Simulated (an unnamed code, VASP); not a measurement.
## Ga16P15N in two plane-wave programs

Wanted: the spread between two codes on one cell, functional and k mesh. The cell is taken from a series of runs on this material, whose earlier steps may have relaxed, scaled, displaced or heated it; both programs get it as it stands.

Calculated with the unnamed code; plane waves, with VASP 6.6.1 beside it; LDA.

**1. Starting point**

The cell holds 32 atoms: 16 Ga, 1 N and 15 P. Cell: a = 9.441 Å, b = 9.441 Å, c = 9.441 Å, α = 109.5°, β = 109.5°, γ = 109.5°. It derives from GaP. Nearest the centre at fractional (0.000, 0.250, 0.000): N17 at 0.00 Å, Ga1 at 2.06 Å, Ga5 at 2.06 Å, Ga2 at 2.06 Å, Ga16 at 2.06 Å, P26 at 3.78 Å, P20 at 3.78 Å, P21 at 3.78 Å.

**2. VASP: G0W0 gap, LDA**

Quasiparticle shifts depend on high empty states and on the cores, so they are the hardest test of two PAW sets.

Lines of VASP's logs that name or quote its potential files are left out.

The run reads the wave functions of an earlier VASP run, which isn't shown here.

INCAR

```
SYSTEM = Ga16P15N
PREC = Accurate
ENCUT = 450
ISMEAR = 0
SIGMA = 0.01
LREAL = Auto
GGA = CA
NBANDS = 587
ALGO = EVGW0
NELMGW = 1
ENCUTGW = 65
NOMEGA = 64
PRECFOCK = Fast
NBANDSGW = 152
LWAVE = .FALSE.
LCHARG = .FALSE.
```

POSCAR

```
Ga16P15N
1.0
   -5.4505000000      5.4505000000     -5.4505000000
    5.4505000000      5.4505000000      5.4505000000
    5.4505000000     -5.4505000000     -5.4505000000
Ga N P
16 1 15
Direct
    0.0000000000      0.0318452277      0.0000000000
    0.2181547723      0.4681547723      0.2181547723
    0.4982284737      0.9952926575      0.4982284737
    0.7529358162      0.5047073425      0.7529358162
    0.7818452277      0.2500000000      0.0000000000
    0.0000000000      0.7517715263      0.2470641838
    0.2470641838      0.2500000000      0.5017715263
    0.4982284737      0.7482284737      0.7452926575
    0.5017715263      0.4970641838      0.0000000000
    0.7529358162      0.0029358162      0.2547073425
    0.0000000000      0.4970641838      0.5017715263
    0.2547073425      0.0029358162      0.7529358162
    0.2470641838      0.7517715263      0.0000000000
    0.5017715263      0.2500000000      0.2470641838
    0.7452926575      0.7482284737      0.4982284737
    0.0000000000      0.2500000000      0.7818452277
    0.0000000000      0.2500000000      0.0000000000
    0.2449815536      0.7406452780      0.2449815536
    0.5000000000      0.2500000000      0.5000000000
    0.7543362756      0.7593547220      0.7543362756
    0.7550184464      0.4956637244      0.0000000000
    0.0000000000      0.0050184464      0.2456637244
    0.2449815536      0.4949815536      0.4906452780
    0.5093547220      0.0043362756      0.7543362756
    0.5000000000      0.7500000000      0.0000000000
    0.7550184464      0.2500000000      0.2456637244
    0.0000000000      0.7500000000      0.5000000000
    0.2456637244      0.2500000000      0.7550184464
    0.2456637244      0.0050184464      0.0000000000
    0.4906452780      0.4949815536      0.2449815536
    0.7543362756      0.0043362756      0.5093547220
    0.0000000000      0.4956637244      0.7550184464
```

KPOINTS

```
Automatic mesh
0
Gamma
2 2 2
0 0 0
```

PAW data sets: Ga_d_GW, N_GW and P_GW (LDA family, release 64).

On the command line:

```sh
$ export OMP_NUM_THREADS=3
$ mpirun -np 1 vasp_std
```

Numbers of over 12 decimals in the logs are rounded to 6 here.

Output:

```text
[banner, memory and clock lines left out]
running    1 mpi-ranks, on    1 nodes
[...]
Offloading initialized ...    1 GPUs detected
[...]
|                                                                             |
|           W    W    AA    RRRRR   N    N  II  N    N   GGGG   !!!           |
|           W    W   A  A   R    R  NN   N  II  NN   N  G    G  !!!           |
|           W    W  A    A  R    R  N N  N  II  N N  N  G       !!!           |
|           W WW W  AAAAAA  RRRRR   N  N N  II  N  N N  G  GGG   !            |
|           WW  WW  A    A  R   R   N   NN  II  N   NN  G    G                |
|           W    W  A    A  R    R  N    N  II  N    N   GGGG   !!!           |
|                                                                             |
|     The default for ENCUTGWSOFT is different in this version of VASP.       |
|     please manually set ENCUTGWSOFT =65 in the INCAR file.                  |
|                                                                             |

[...]
63.440    0.000   79.626    0.000  107.210    0.000  164.595    0.000
 responsefunction array rank=     784
 LDA part: xc-table for (Slater(with rela. corr.)+CA(PZ))
 , standard interpolation

 allocating  64 responsefunctions rank=   784
 shmem allocating  64 responsefunctions rank=   784
 response function shared by NCSHMEM nodes    1
 Doing            64  frequencies on each core in blocks of            64
NQ=   1    0.0000    0.0000    0.0000,
|.........|.........|.........|.........|.........|.........|.........|.........
 performed       1556000 updates of chi_q(r,r)
 total number of BLAS operations       7323.10 Gflops
NQ=   2    0.5000    0.0000    0.0000,
|.........|.........|.........|.........|.........|.........|.........|.........
 performed       3647000 updates of chi_q(r,r)
 total number of BLAS operations      16936.06 Gflops
NQ=   3    0.5000    0.5000    0.5000,
|.........|.........|.........|.........|.........|.........|.........|.........
 performed       5203000 updates of chi_q(r,r)
 total number of BLAS operations      24587.37 Gflops
 resolving degeneracies of screened two electron integrals

 calculate QP shifts <psi_nk| G(iteration)W_0 |psi_nk>: iteration 1
 entering main loop
[key lines of the parts left out:]
E-fermi :   4.3388
```

From OUTCAR (step 2):

```text
 QP shifts <psi_nk| G(iteration)W_0 |psi_nk>: iteration 1
 for sc-GW calculations column KS-energies equals QP-energies in previous step
 and V_xc(KS)=  KS-energies - (<T + V_ion + V_H > + <T+V_H+V_ion>^1  + <V_x>^1)
 k-point   1 :       0.0000    0.0000    0.0000
  band No.  KS-energies  QP-energies   sigma(KS)   V_xc(KS)     V^pw_x(r,r')   Z            occupation Imag(sigma)
    ...
    141       2.9710       3.0368     -12.0226     -12.1114     -14.0038       0.7406       2.0000       0.0583
    142       3.9435       4.0714     -12.6066     -12.7775     -14.3233       0.7485       2.0000       0.0501
    143       3.9435       4.0714     -12.6066     -12.7775     -14.3233       0.7485       2.0000       0.0501
    144       3.9435       4.0714     -12.6066     -12.7775     -14.3233       0.7485       2.0000       0.0501
    145       4.7341       5.6253     -10.3119     -11.4777      -7.1840       0.7645       0.0000      -0.0574
    146       5.4481       5.9631      -8.8159      -9.4808      -5.4165       0.7744       0.0000      -0.0616
    147       5.4481       5.9631      -8.8159      -9.4808      -5.4165       0.7744       0.0000      -0.0616
    148       5.7350       6.4595      -9.4343     -10.3788      -6.0635       0.7671       0.0000      -0.0616
    ...

[... 3 further parts left out ...]
[key lines of the parts left out:]
E-fermi :   4.3388
```

**3. The unnamed code: G0W0 gap, LDA**

The unnamed code runs on its default PAW (the set named soft_2) files.

The same cell, functional (in two slightly different forms) and mesh now go to the unnamed code, which takes its cutoff from its data sets.

input.yaml

```yaml
crystal:
  lattice:
    - [-5.4505, 5.4505, -5.4505]
    - [5.4505, 5.4505, 5.4505]
    - [5.4505, -5.4505, -5.4505]
  atoms:
    - { symbol: Ga, position: [0.0, 0.0318452277, 0.0] }
    - { symbol: Ga, position: [0.2181547723, 0.4681547723, 0.2181547723] }
    - { symbol: Ga, position: [0.4982284737, -0.0047073425, 0.4982284737] }
    - { symbol: Ga, position: [0.7529358162, 0.5047073425, 0.7529358162] }
    - { symbol: Ga, position: [0.7818452277, 0.25, 0.0] }
    - { symbol: Ga, position: [0.0, 0.7517715263, 0.2470641838] }
    - { symbol: Ga, position: [0.2470641838, 0.25, 0.5017715263] }
    - { symbol: Ga, position: [0.4982284737, 0.7482284737, 0.7452926575] }
    - { symbol: Ga, position: [0.5017715263, 0.4970641838, 0.0] }
    - { symbol: Ga, position: [0.7529358162, 0.0029358162, 0.2547073425] }
    - { symbol: Ga, position: [0.0, 0.4970641838, 0.5017715263] }
    - { symbol: Ga, position: [0.2547073425, 0.0029358162, 0.7529358162] }
    - { symbol: Ga, position: [0.2470641838, 0.7517715263, 0.0] }
    - { symbol: Ga, position: [0.5017715263, 0.25, 0.2470641838] }
    - { symbol: Ga, position: [0.7452926575, 0.7482284737, 0.4982284737] }
    - { symbol: Ga, position: [0.0, 0.25, 0.7818452277] }
    - { symbol: "N", position: [0.0, 0.25, 0.0] }
    - { symbol: P, position: [0.2449815536, 0.740645278, 0.2449815536] }
    - { symbol: P, position: [0.5, 0.25, 0.5] }
    - { symbol: P, position: [0.7543362756, 0.759354722, 0.7543362756] }
    - { symbol: P, position: [0.7550184464, 0.4956637244, 0.0] }
    - { symbol: P, position: [0.0, 0.0050184464, 0.2456637244] }
    - { symbol: P, position: [0.2449815536, 0.4949815536, 0.490645278] }
    - { symbol: P, position: [0.509354722, 0.0043362756, 0.7543362756] }
    - { symbol: P, position: [0.5, 0.75, 0.0] }
    - { symbol: P, position: [0.7550184464, 0.25, 0.2456637244] }
    - { symbol: P, position: [0.0, 0.75, 0.5] }
    - { symbol: P, position: [0.2456637244, 0.25, 0.7550184464] }
    - { symbol: P, position: [0.2456637244, 0.0050184464, 0.0] }
    - { symbol: P, position: [0.490645278, 0.4949815536, 0.2449815536] }
    - { symbol: P, position: [0.7543362756, 0.0043362756, 0.509354722] }
    - { symbol: P, position: [0.0, 0.4956637244, 0.7550184464] }
kpoints:
  mp_grid: { grid: [2, 2, 2] }
hamiltonian:
  xc: lda
scf:
  occupations: { method: fixed }
gw:
  n_empty_bands: 443
  ecut_chi: 65
  qp_bands: [v5, c5]
  qp_kpoints: band_edges
  screening: { model: contour_deformation }
```

On the command line:

```sh
$ dft run input.yaml --threads 3 --pin off --max-ram 92160MiB --backend cuda --events-out ev --progress --plain --runs-dir out --devices 1 --max-vram 13GiB
```

Output:

```text
GPUs: using 1 of 1 available (devices: 1).
Engine: dft, x86_64-unknown-linux-gnu
Pseudopotentials: kind: paw
Pseudopotential: Ga, paw, valence charge 13, recommended cutoff 420 eV (normal), Ga.paw
Pseudopotential: N, paw, valence charge 5, recommended cutoff 420 eV (normal), N.paw
Pseudopotential: P, paw, valence charge 5, recommended cutoff 420 eV (normal), P.paw
Functional definition: SPW92
  exchange = slater_x
  correlation = pw_c
device memory: the entry about to start is reckoned to put 6.2 GiB on a device that reports 52.8 GiB free (of which the cap on the GPU budget leaves the run 13.0 GiB)
GPU FFT provider: cuFFT
GPU libraries: cuBLAS 13.8.2, cuFFT 12.4.0, cuSOLVER 12.3.4
Crystal: 32 atoms, lattice volume = 647.693 Å³
Basis set: ecut = 420 eV, 12623 PW (Γ)
Bands: 176, of which v1, the nominal top of the filled ones, is band 144 counted from 1 (143 counted from 0)
Symmetry: 24 space group operations
Space group: I-43m (ITA 217), of the structure as read, at distance tolerance 8.7e-5 Å
k-points: 3 of 8
Non-local potential: Ga, projectors of the file, l = 0: 2, l = 1: 2, l = 2: 3, l = 3: 1
Non-local potential: N, projectors of the file, l = 0: 2, l = 1: 2, l = 2: 1
Non-local potential: P, projectors of the file, l = 0: 2, l = 1: 2, l = 2: 2
PAW form: soft (Blöchl's): semilocal exchange-correlation on the pseudo side does not see the compensation charge
PAW frozen core: Ga, regenerated for the run's functional, and the local potential with it (the file was generated under x = pbe(κ = 0.804, μ = 0.219515), c = pbe(β = 0.066725))
PAW frozen core: N, regenerated for the run's functional, and the local potential with it (the file was generated under x = pbe(κ = 0.804, μ = 0.219515), c = pbe(β = 0.066725))
PAW frozen core: P, regenerated for the run's functional, and the local potential with it (the file was generated under x = pbe(κ = 0.804, μ = 0.219515), c = pbe(β = 0.066725))
PAW one-centre angular grid: Ga, 590 points (default); XC on 64 Gauss nodes
PAW one-centre angular grid: N, 110 points (default); XC on 64 Gauss nodes
PAW one-centre angular grid: P, 110 points (default); XC on 64 Gauss nodes
Initial density: superposition of atomic densities (neutral atoms: chi_scale 0, normalization atom), corrected by the library's trained network
Initial wavefunctions: pseudopotential atomic-orbital guess
GPU buffer pool allocated for 262144 grid points (all kernels)
GPU transforms: local potential and band sums: pruned to the plane-wave sphere, on 64×64×64
Functional: x = slater, c = lda
SCF iter   1: F=—  HF=-70586.770957 eV  |F-HF|=—  |Δ(HF+E_count)|=         —  Δρ=7.24e-3  dr2=3.25e-1  ethr=1.77e-3  ⟨swp⟩=6.0  Hψ=1665  notcnv=0  defer=83
preconditioner: auto → Resta (q_TF=auto, 2.384 Å⁻¹)  ε∞=4.2  [insulator: Δε(μ)=0.722 eV  Ē_g=13.880 eV  n_scr=140 (ndim 8)  ℏωp=24.8 eV  f_vac=0.013  ε∞_Penn≈4.2]
SCF iter   2: F=—  HF=-70586.689929 eV  |F-HF|=—  |Δ(HF+E_count)|=   8.10e-2  Δρ=3.29e-3  dr2=6.62e-2  ethr=1.13e-4  ⟨swp⟩=3.0  Hψ=1054  notcnv=0  defer=87
SCF iter   3: F=—  HF=-70586.679156 eV  |F-HF|=—  |Δ(HF+E_count)|=   1.08e-2  Δρ=1.99e-3  dr2=3.02e-2  ethr=2.30e-5  ⟨swp⟩=3.0  Hψ=934  notcnv=0  defer=87
SCF iter   4: F=—  HF=-70586.673982 eV  |F-HF|=—  |Δ(HF+E_count)|=   5.17e-3  Δρ=4.65e-4  dr2=1.22e-3  ethr=1.05e-5  ⟨swp⟩=2.7  Hψ=922  notcnv=0  defer=88
SCF iter   5: F=—  HF=-70586.674032 eV  |F-HF|=—  |Δ(HF+E_count)|=   5.01e-5  Δρ=1.24e-4  dr2=8.07e-5  ethr=4.24e-7  ⟨swp⟩=3.0  Hψ=911  notcnv=0  defer=87
SCF iter   6: F=—  HF=-70586.674018 eV  |F-HF|=—  |Δ(HF+E_count)|=   1.38e-5  Δρ=4.66e-5  dr2=1.93e-5  ethr=2.80e-8  ⟨swp⟩=2.0  Hψ=914  notcnv=0  defer=87
SCF iter   7: F=—  HF=-70586.674017 eV  |F-HF|=—  |Δ(HF+E_count)|=   1.17e-6  Δρ=1.32e-5  dr2=1.42e-6  ethr=6.68e-9  ⟨swp⟩=2.0  Hψ=879  notcnv=0  defer=87
SCF iter   8: F=-70586.674018 eV  HF=-70586.674018 eV  |F-HF|=8.88e-10  |Δ(HF+E_count)|=   3.98e-7  Δρ=2.68e-6  dr2=5.72e-8  ethr=3.47e-11  ⟨swp⟩=12.7  Hψ=3141  notcnv=0
SCF 1 converged in 8 iterations: F = -70586.674018 eV  dr2 = 5.72e-8
  greatest PAW one-centre occupation: 0.995 electrons in one spin orbital (limit 2), on the Ga atom at site 15 (counted from 0), in its partial waves of l = 2
device memory: the entry about to start is reckoned to put 6.9 GiB (of the 7.4 GiB reckoned in all, the device holds 0.5 GiB already) on a device that reports 50.6 GiB free (of which the cap on the GPU budget leaves the run 12.5 GiB)
NSCF: frozen V_eff on 3 k-points
the band table was solved once the SCF had ended and its energy, with any forces and stress, was formed, with the checks that follow a solve (1842 applications of the Hamiltonian). They found nothing against the state; the energy, forces and stress were not computed again (output.eigenvalues in the input reference)
[...]
E_band       = -1086.253202
  E_kinetic    = 3027.794741
  E_local      = -35714.620940  (includes V_loc(G=0)·N_el)
  E_nonlocal   = 7406.726826
  E_hartree    = 16445.844488
  E_xc         = -2070.031314
  E_vxc        = -1916.828870  (∫ρ·V_xc dr)
  E_paw        = -38831.715466  (= ΣΔE_a)
  E_vpaw       = -6781.014432  (= ΣTr[D̂ρ^β])
  E_aug_tail   = -0.001902  (compensation charges beyond the density's cutoff)
  E_ewald      = -20880.166445
  E_core_change = 29.495995  (= ΣΔE_core)
  E_smearing   = -0.000000  (= −TS)
  E_closure    = -0.000000  (closes the sum)
  Σ components = -70586.674018   (vs F -70586.674018, Δ=0.00e0)
--- Band table (eV) ---
  k-point 0: bands = [... 140 lower, 5.6389, 6.6117, 6.6117, 6.6117, 7.3870, 8.1188, 8.1188, 8.3973, ... 28 higher]
  k-point 1: bands = [... 140 lower, 5.3801, 5.3949, 6.1775, 6.4832, 8.2822, 8.7505, 8.8344, 8.8587, ... 28 higher]
  k-point 2: bands = [... 140 lower, 5.6047, 5.6047, 5.7190, 5.7190, 7.5321, 8.2044, 8.2044, 8.2044, ... 28 higher]
--- G₀W₀: contour deformation, 6 samples at zero and on the imaginary axis and 1 off it, 8 q-points, 443 empty bands' worth ---
  eigenvalues of the whole cell's RPA ε∞ on this k-mesh (on a slab, of 1 + 4πα/V) = 19.2687, 19.2687, 19.2687; static W/v taken at q = 0 is 0.051898
  bands read: the sum over 587 bands ends inside a degenerate multiplet in 1 slot, whose members it reads at an even weight; the widest, k=2: bands 587 to 588 (counted from 1) at 1/2 each
  gw.qp_kpoints: band_edges: 3 of 3 stored k-points solved, in 1 pass; an edge of the gap read off the rows below is read off those points alone
  `?` marks the rows in doubt; gw_qp.tsv's column doubts and the gw_qp event give each row's grounds
    ik  band        ε_KS         Σx   Σc(E_QP)       V_xc       Z   E_QP_lin       E_QP  E_QP is
     0   140      5.6389   -16.2898     1.9602   -14.4016  0.7338     5.7107     5.7110  root
     0   141      5.6389   -16.2898     1.9602   -14.4016  0.7338     5.7107     5.7110  root
     0   142      6.6117   -17.0260     1.6723   -15.4855  0.7398     6.7427     6.7434  root
     0   143      6.6117   -17.0260     1.6723   -15.4855  0.7398     6.7427     6.7434  root
     0   144      6.6117   -17.0260     1.6723   -15.4855  0.7398     6.7427     6.7434  root
     0   145      7.3870    -9.9790    -3.3861   -14.3025  0.7551     8.2736     8.3244  root
     0   146      8.1188    -6.9277    -3.5892   -10.9995  0.7651     8.6190     8.6014  root
     0   147      8.1188    -6.9277    -3.5892   -10.9995  0.7651     8.6190     8.6014  root
     0   148      8.3973    -7.9756    -3.6677   -12.2932  0.7581     9.1012     9.0472  root ?
     0   149      8.3973    -7.9756    -3.6677   -12.2932  0.7581     9.1012     9.0472  root ?
     1   140      5.3429   -16.1861     2.0394   -14.2050  0.7321     5.4011     5.4013  root
     1   141      5.3801   -16.1774     2.0164   -14.2198  0.7327     5.4388     5.4390  root
     1   142      5.3949   -15.9492     1.9301   -14.0859  0.7334     5.4615     5.4617  root
     1   143      6.1775   -17.0018     1.8112   -15.3309  0.7371     6.3170     6.3178  root
     1   144      6.4832   -16.7960     1.6824   -15.2365  0.7398     6.6055     6.6061  root
     1   145      8.2822    -9.0134    -3.5915   -13.2855  0.7520     9.0326     8.9628  root ?
     1   146      8.7505    -8.7323    -3.7329   -13.1664  0.7526     9.5379     9.4517  root ?
     1   147      8.8344    -7.4023    -3.7412   -11.7352  0.7597     9.4617     9.4261  root ?
     1   148      8.8587    -8.9393    -3.6020   -13.4131  0.7504     9.6863     9.7306  root
     1   149      9.0655    -9.1921    -3.6145   -13.6902  0.7488     9.9041     9.9491  root
     2   140      5.6047   -16.4381     1.9540   -14.5625  0.7353     5.6828     5.6831  root
     2   141      5.6047   -16.4381     1.9540   -14.5625  0.7353     5.6828     5.6831  root
     2   142      5.6047   -16.4381     1.9540   -14.5625  0.7353     5.6828     5.6831  root
     2   143      5.7190   -16.3988     1.9623   -14.5156  0.7347     5.7978     5.7981  root
     2   144      5.7190   -16.3988     1.9623   -14.5156  0.7347     5.7978     5.7981  root
     2   145      7.5321    -9.4637    -3.3296   -13.6746  0.7565     8.3657     8.4134  root
     2   146      8.2044    -9.4127    -3.5156   -13.8904  0.7566     9.1155     9.1665  root
     2   147      8.2044    -9.4127    -3.5156   -13.8904  0.7566     9.1155     9.1665  root
     2   148      8.2044    -9.4127    -3.5156   -13.8904  0.7566     9.1155     9.1665  root
     2   149      8.7759    -7.6171    -3.6804   -11.9497  0.7597     9.4833     9.4281  root ?
```

The job ended after 17 s (1 × NVIDIA H100 80GB HBM3 (shared by up to 6 runs) with 3 threads of AMD EPYC 7R13 (Zen 3), shared host; peak memory 2.1 GiB).

The column dr2 measures how far the density is from self-consistency, as an energy; F and HF (Harris–Foulkes) agree once it is small.

**4. Comparison**

Known differences besides the potentials themselves: the two LDA forms differ slightly; fixed occupations in the unnamed code, narrow Gaussian smearing in VASP; the cutoff is 420 eV in the unnamed code and 450 eV in VASP (PREC = Accurate, projectors in real space); VASP's log shows a relativistic correction to its local exchange, the unnamed code's none; the unnamed code integrates over frequency by contour deformation, VASP on a grid of NOMEGA points; the unnamed code's G0W0 levels solve the quasiparticle equation, VASP's are linearised. Total energies have different zeros and are not compared.

Compared:

```csv
quantity,unnamed code,VASP,difference
G0W0 gap on the mesh (eV),1.58,1.55,+0.03
Kohn-Sham gap under it (eV),0.78,0.79,-0.02
```

**5. Outcome**

| Item | Value |
| --- | --- |
| difference in G0W0 gap on the mesh (G0W0 gap, LDA) | 0.027 eV |

In words: The difference in G0W0 gap on the mesh is 0.027 eV (G0W0 gap, LDA). Such differences can come from data sets, numerical settings and the points named under the comparisons, not from the functional's error against experiment.

[Lines on the potential files, build, host, timing and source positions are cut from VASP's logs without a mark.]

[Logs are printed without paths, hosts, clocks, repeated set-up lines and the standing remarks that a program may print on its own settings, such as how far it seeks lower states.]

[Hosts, paths, dates, database ids (printed as entryN), source tags and the programs' standing remarks are cut or masked in the printed files.]

[VASP runs that did not converge can be left out without a line of their own.]
